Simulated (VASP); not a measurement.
Computed with PBE GGA with D3 dispersion (Becke-Johnson damping), VASP's PBE PAW potentials (set 64) (plane waves; VASP).

VASP input:

### KPOINTS
```
Automatic mesh
0
Gamma
5 5 1
0 0 0
```

INCAR:
```
SIGMA = 0.1   ! width (eV)
LCHARG = .FALSE.
DIPOL = 0.5 0.5 0.5
LVHAR = .TRUE.
EDIFF = 1E-6
LREAL = Auto   ! projection in real space or not
LORBIT = 11
ALGO = Normal   ! blocked Davidson
NELMIN = 4
SYSTEM = MoS2 on Ni
ISPIN = 2   ! spin-polarised
LMAXMIX = 4   ! l cut-off of mixed one-centre charges
MAGMOM = 0.7 0.7 0.7 0.7 0.7 0.7 0.7 0.7 0.7 0.7 0.7 0.7 0.7 0.7 0.7 0.7 0.7 0.7 0.7 0.7 0.7 0.7 0.7 0.7 0.7 0.7 0.7 0.7 0.0 0.0 0.0 0.0 0.0 0.0 0.0 0.0 0.0 0.0 0.0 0.0
IDIPOL = 3
ISMEAR = 1
LWAVE = .FALSE.
IVDW = 12
SYMPREC = 1E-4
PREC = Normal
NELM = 100
LASPH = .TRUE.   ! aspherical one-centre terms
GGA = PE   ! PBE
LDIPOL = .TRUE.
ENCUT = 350   ! plane-wave cut-off (eV)
```

### POSCAR
```
MoS2 on Ni
1
    6.3200000000     0.0000000000     0.0000000000
   -3.1600000000     5.4732800000     0.0000000000
    0.0000000000     0.0000000000    27.1702190000
Ni Mo S
28 4 8
Direct
  0.0000000000   0.0000000000   0.2757934074
  0.2382614889   0.0476090059   0.3508897148
  0.1904742066   0.2382002204   0.4257707595
  0.0000000000   0.0000000000   0.5008455576
  0.1427631833   0.4285558859   0.2757918250
  0.3808107512   0.4761090172   0.3508426545
  0.3333330000   0.6666670000   0.4257189021
  0.1437096419   0.4292250470   0.5012460246
  0.2857927026   0.8572368167   0.2757918250
  0.5238909828   0.9047017340   0.3508426545
  0.4764226241   0.0950271430   0.4258458181
  0.2855154051   0.8562903581   0.5012460246
  0.4285122227   0.2857949417   0.2757903929
  0.6666670000   0.3333330000   0.3508300733
  0.6186045190   0.5235773759   0.4258458181
  0.4265196142   0.2832988856   0.5023637088
  0.5714441141   0.7142072974   0.2757918250
  0.8093475170   0.7617385111   0.3508897148
  0.7617997796   0.9522739862   0.4257707595
  0.5707749530   0.7144845949   0.5012460246
  0.7142050583   0.1427172810   0.2757903929
  0.9523909941   0.1906524830   0.3508897148
  0.9049728570   0.3813954810   0.4258458181
  0.7167011144   0.1432207287   0.5023637088
  0.8572827190   0.5714877773   0.2757903929
  0.0952982660   0.6191892488   0.3508426545
  0.0477260138   0.8095257934   0.4257707595
  0.8567792713   0.5734803858   0.5023637088
  0.4999790813   0.4998077785   0.6653682377
  0.5001922215   0.0001713028   0.6653682377
  0.9998286972   0.5000209187   0.6653682377
  0.0000000000   0.0000000000   0.6651539108
  0.3333330000   0.6666670000   0.7222623469
  0.3333330000   0.6666670000   0.6071512879
  0.3333444374   0.1667108585   0.7222495325
  0.3350467437   0.1683849612   0.6070305031
  0.8333654211   0.6666555626   0.7222495325
  0.8333372175   0.6649532563   0.6070305031
  0.8332891415   0.1666345789   0.7222495325
  0.8316150388   0.1666627825   0.6070305031
```

POTCAR, in this order: Ni Mo S (PBE.64 set). Program: vasp_std. Read from the step before: WAVECAR.

Output of the run:

File OSZICAR:
```
       N       E                     dE             d eps       ncg     rms          rms(c)
DAV:   1    -0.231436090136E+03   -0.23144E+03   -0.26616E-02  6676   0.160E+00    0.298E+00
DAV:   2    -0.245322271927E+03   -0.13886E+02   -0.79795E+00  6139   0.479E+01    0.560E+01
DAV:   3    -0.231842476615E+03    0.13480E+02   -0.27568E+01  5723   0.387E+01    0.117E+01
DAV:   4    -0.231622430130E+03    0.22005E+00   -0.53340E-01  6441   0.957E+00    0.708E+00
DAV:   5    -0.231648177250E+03   -0.25747E-01   -0.16014E-01  4703   0.154E+00    0.687E+00
DAV:   6    -0.231651000993E+03   -0.28237E-02   -0.11924E-02  5467   0.104E+00    0.696E+00
DAV:   7    -0.231581141852E+03    0.69859E-01   -0.17646E-02  5628   0.172E+00    0.560E+00
DAV:   8    -0.231507528191E+03    0.73614E-01   -0.10524E-01  5630   0.428E+00    0.445E+00
DAV:   9    -0.231379072842E+03    0.12846E+00   -0.13880E-01  6817   0.466E+00    0.278E+00
DAV:  10    -0.231406467541E+03   -0.27395E-01   -0.84699E-02  5857   0.196E+00    0.317E+00
DAV:  11    -0.231411697923E+03   -0.52304E-02   -0.47338E-02  5398   0.197E+00    0.270E+00
DAV:  12    -0.231412065224E+03   -0.36730E-03   -0.18515E-02  5599   0.151E+00    0.136E+00
DAV:  13    -0.231412544414E+03   -0.47919E-03   -0.82052E-03  5471   0.891E-01    0.101E+00
DAV:  14    -0.231413117813E+03   -0.57340E-03   -0.39251E-03  6159   0.642E-01    0.695E-01
DAV:  15    -0.231412950165E+03    0.16765E-03   -0.29342E-03  5182   0.550E-01    0.566E-01
DAV:  16    -0.231412512682E+03    0.43748E-03   -0.17552E-03  4996   0.372E-01    0.414E-01
DAV:  17    -0.231412865217E+03   -0.35253E-03   -0.53742E-04  5177   0.198E-01    0.419E-01
DAV:  18    -0.231413437771E+03   -0.57255E-03   -0.31232E-04  5571   0.144E-01    0.405E-01
DAV:  19    -0.231413638913E+03   -0.20114E-03   -0.23050E-04  6167   0.886E-02    0.353E-01
DAV:  20    -0.231413993684E+03   -0.35477E-03   -0.11320E-04  6468   0.113E-01    0.280E-01
DAV:  21    -0.231414263534E+03   -0.26985E-03   -0.18382E-04  4854   0.888E-02    0.248E-01
DAV:  22    -0.231414362997E+03   -0.99463E-04   -0.55829E-05  5280   0.744E-02    0.233E-01
DAV:  23    -0.231414513026E+03   -0.15003E-03   -0.47876E-05  5190   0.450E-02    0.199E-01
DAV:  24    -0.231414561557E+03   -0.48531E-04   -0.27498E-05  6333   0.390E-02    0.177E-01
DAV:  25    -0.231414614231E+03   -0.52674E-04   -0.16214E-05  4977   0.284E-02    0.145E-01
DAV:  26    -0.231414672103E+03   -0.57872E-04   -0.38096E-05  4750   0.210E-02    0.114E-01
DAV:  27    -0.231414656534E+03    0.15569E-04   -0.18487E-05  5721   0.219E-02    0.844E-02
DAV:  28    -0.231414580357E+03    0.76177E-04   -0.20115E-05  6019   0.209E-02    0.538E-02
DAV:  29    -0.231414552957E+03    0.27400E-04   -0.16232E-05  4767   0.132E-02    0.432E-02
DAV:  30    -0.231414551792E+03    0.11650E-05   -0.59070E-07  2473   0.357E-03    0.403E-02
DAV:  31    -0.231414536371E+03    0.15421E-04   -0.21699E-07  2783   0.518E-03    0.345E-02
DAV:  32    -0.231414526591E+03    0.97798E-05   -0.16476E-06  3097   0.853E-03    0.233E-02
DAV:  33    -0.231414543679E+03   -0.17089E-04   -0.34297E-06  3984   0.566E-03    0.169E-02
DAV:  34    -0.231414559631E+03   -0.15951E-04   -0.98395E-07  2967   0.425E-03    0.147E-02
DAV:  35    -0.231414582836E+03   -0.23205E-04   -0.57021E-07  3056   0.567E-03    0.905E-03
DAV:  36    -0.231414620518E+03   -0.37682E-04   -0.19778E-06  3350   0.403E-03    0.938E-03
DAV:  37    -0.231414645987E+03   -0.25469E-04   -0.10294E-06  3126   0.428E-03    0.598E-03
DAV:  38    -0.231414652751E+03   -0.67641E-05   -0.34069E-07  2754   0.160E-03    0.356E-03
DAV:  39    -0.231414659152E+03   -0.64006E-05   -0.27075E-07  2852   0.175E-03    0.241E-03
DAV:  40    -0.231414661385E+03   -0.22337E-05   -0.96746E-08  2645   0.142E-03    0.120E-03
DAV:  41    -0.231414661997E+03   -0.61200E-06   -0.85157E-08  2322   0.877E-04
   1 F= -.24734130E+03 E0= -.24733901E+03  d E =-.685935E-02  mag=    16.9501
```

**OUTCAR**
```
------------------------ aborting loop because EDIFF is reached ----------------------------------------
 Edisp (eV)  -15.92664
  FORCE on cell =-STRESS in cart. coord.  units (eV):
  Direction    XX          YY          ZZ          XY          YZ          ZX
  --------------------------------------------------------------------------------------
  Total      15.68469    15.68469    -7.83043    -0.00003    -0.00000    -0.00000
  in kB      26.73799    26.73798   -13.34867    -0.00004    -0.00000    -0.00000
  external pressure =       13.38 kB  Pullay stress =        0.00 kB
  volume of cell :      939.85
      direct lattice vectors                 reciprocal lattice vectors
     6.320000000  0.000000000  0.000000000     0.158227848  0.091352900  0.000000000
    -3.160000000  5.473280000  0.000000000     0.000000000  0.182705800  0.000000000
     0.000000000  0.000000000 27.170219000     0.000000000  0.000000000  0.036805003
 POSITION                                       TOTAL-FORCE (eV/Angst)
 -----------------------------------------------------------------------------------
      0.00000      0.00000      7.49337        -0.000000     -0.000000      0.003683
      1.35537      0.26058      9.53375        -0.004505      0.002352     -0.006043
      0.45108      1.30374     11.56828         0.030864      0.005415      0.144075
      0.00000      0.00000     13.60808        -0.000000     -0.000000     -0.000924
     -0.45197      2.34561      7.49332        -0.000148     -0.000042     -0.011542
      0.90222      2.60588      9.53247         0.002252     -0.004605     -0.012979
     -0.00000      3.64886     11.56688        -0.000000     -0.000000      0.095687
     -0.44811      2.34927     13.61896        -0.017963      0.012273      0.051550
     -0.90266      4.69190      7.49332         0.000038      0.000149     -0.011542
      0.45213      4.95169      9.53247         0.002862      0.004253     -0.012979
      2.71071      0.52011     11.57032         0.018167      0.041971      0.221352
     -0.90142      4.68672     13.61896         0.019610      0.009420      0.051550
      1.80509      1.56424      7.49329         0.002690     -0.001547     -0.008509
      3.16000      1.82442      9.53213        -0.000000     -0.000000      0.003198
      2.25508      2.86569     11.57032         0.027264     -0.036719      0.221352
      1.80038      1.55057     13.64933         0.066323     -0.001657      0.219727
      1.35463      3.90906      7.49332         0.000110     -0.000107     -0.011542
      2.70798      4.16921      9.53375         0.004290      0.002725     -0.006043
      1.80539      5.21206     11.56828        -0.020121      0.024021      0.144075
      1.34953      3.91057     13.61896        -0.001647     -0.021692      0.051550
      4.06279      0.78113      7.49329        -0.000005      0.003103     -0.008509
      5.41665      1.04349      9.53375         0.000215     -0.005078     -0.006043
      4.51422      2.08748     11.57032        -0.045431     -0.005252      0.221352
      4.07697      0.78389     13.64933        -0.031726      0.058266      0.219727
      3.61213      3.12791      7.49329        -0.002684     -0.001556     -0.008509
     -1.35435      3.38900      9.53247        -0.005114      0.000352     -0.012979
     -2.25647      4.43076     11.56828        -0.010742     -0.029436      0.144075
      3.60265      3.13882     13.64933        -0.034597     -0.056609      0.219727
      1.58048      2.73559     18.07820         0.016968      0.049590     -0.583909
      3.16067      0.00094     18.07820        -0.051430     -0.010100     -0.583909
      4.73885      2.73675     18.07820         0.034462     -0.039490     -0.583909
      0.00000      0.00000     18.07238        -0.000000     -0.000000     -0.614633
     -0.00000      3.64886     19.62403        -0.000000     -0.000000      0.339384
     -0.00000      3.64886     16.49643        -0.000000     -0.000000     -0.163501
      1.57993      0.91246     19.62368        -0.028264     -0.019028      0.308859
      1.58540      0.92162     16.49315        -0.018893     -0.015076     -0.210211
      3.16024      3.64879     19.62368        -0.002346      0.033991      0.308859
      3.16544      3.63948     16.49315        -0.003609      0.023900     -0.210211
      4.73982      0.91204     19.62368         0.030610     -0.014964      0.308859
      4.72915      0.91219     16.49315         0.022503     -0.008824     -0.210211
 -----------------------------------------------------------------------------------
    total drift:                                0.013461     -0.007683     -0.076738
  FREE ENERGIE OF THE ION-ELECTRON SYSTEM (eV)
  ---------------------------------------------------
  free  energy   TOTEN  =      -247.3413009143 eV

  energy  without entropy=     -247.3344415655  energy(sigma->0) =     -247.33901446

 total charge

# of ion       s       p       d       tot
------------------------------------------
    1        0.525   0.449   8.327   9.302
    2        0.529   0.568   8.347   9.444
    3        0.527   0.565   8.346   9.437
    4        0.525   0.452   8.346   9.323
    5        0.526   0.450   8.327   9.302
    6        0.529   0.568   8.348   9.445
    7        0.529   0.566   8.347   9.442
    8        0.520   0.450   8.344   9.314
    9        0.526   0.450   8.327   9.302
   10        0.529   0.568   8.348   9.445
   11        0.525   0.561   8.343   9.429
   12        0.520   0.450   8.344   9.314
   13        0.526   0.450   8.327   9.302
   14        0.529   0.568   8.347   9.444
   15        0.525   0.561   8.343   9.429
   16        0.511   0.449   8.335   9.295
   17        0.526   0.450   8.327   9.302
   18        0.529   0.568   8.347   9.444
   19        0.527   0.565   8.346   9.437
   20        0.520   0.450   8.344   9.314
   21        0.526   0.450   8.327   9.302
   22        0.529   0.568   8.347   9.444
   23        0.525   0.561   8.343   9.429
   24        0.511   0.449   8.335   9.295
   25        0.526   0.450   8.327   9.302
   26        0.529   0.568   8.348   9.445
   27        0.527   0.565   8.346   9.437
   28        0.511   0.449   8.335   9.295
   29        0.420   0.610   4.442   5.472
   30        0.420   0.610   4.442   5.472
   31        0.420   0.610   4.442   5.472
   32        0.417   0.603   4.432   5.452
   33        1.364   2.342   0.000   3.706
   34        1.369   2.312   0.000   3.681
   35        1.364   2.341   0.000   3.705
   36        1.368   2.312   0.000   3.680
   37        1.364   2.341   0.000   3.705
   38        1.368   2.312   0.000   3.680
   39        1.364   2.341   0.000   3.705
   40        1.368   2.312   0.000   3.680
--------------------------------------------------
tot         27.290  35.260 251.278 313.828

...
```
(Selected blocks of OUTCAR.)

**OUTCAR**
```
 val. band max:        2.2513717768   @ k =   0.2000   0.2000   0.0000

 cond. band min:       2.2542986070   @ k =   0.4000   0.0000   0.0000


 Fermi energy:         2.2529050848

 spin component 1

 k-point     1 :       0.0000    0.0000    0.0000
  band No.  band energies     occupation
      1     -13.0723      1.00000
      2     -11.8644      1.00000
      3     -11.2036      1.00000
      4     -11.2035      1.00000
      5     -11.1918      1.00000
      6     -10.9673      1.00000
      7     -10.9673      1.00000
      8     -10.9627      1.00000
      9      -6.8113      1.00000
     10      -5.5114      1.00000
     11      -4.7653      1.00000
     12      -4.7496      1.00000
     13      -4.7496      1.00000
     14      -4.7098      1.00000
     15      -3.8392      1.00000
     16      -3.8392      1.00000
     17      -3.8318      1.00000
     18      -3.7700      1.00000
     19      -3.1366      1.00000
     20      -3.1365      1.00000
     21      -3.1144      1.00000
     22      -3.1020      1.00000
     23      -2.8432      1.00000
     24      -2.8432      1.00000
     25      -2.8427      1.00000
     26      -2.8342      1.00000
     27      -2.8300      1.00000
     28      -2.8300      1.00000
     29      -2.4109      1.00000
     30      -2.4108      1.00000
     31      -2.4108      1.00000
     32      -2.3987      1.00000
     33      -2.3987      1.00000
     34      -2.3944      1.00000
     35      -2.0506      1.00000
     36      -2.0407      1.00000
     37      -2.0407      1.00000
     38      -2.0033      1.00000
     39      -2.0024      1.00000
     40      -2.0024      1.00000
     41      -1.9933      1.00000
     42      -1.9933      1.00000
     43      -1.9883      1.00000
     44      -1.7868      1.00000
     45      -1.7868      1.00000
     46      -1.7860      1.00000
     47      -1.7848      1.00000
     48      -1.7812      1.00000
     49      -1.7812      1.00000
...
```

This is a single-point run, converged electronically, on a geometry that is not relaxed: forces of up to 0.61 eV/Å remain.  The moments were started parallel, and other spin orders were not tried in this run.

The cell is a stack of two materials on one in-plane lattice, with the nickel compressed in the plane to fit the MoS2, so the results are those of strained nickel.
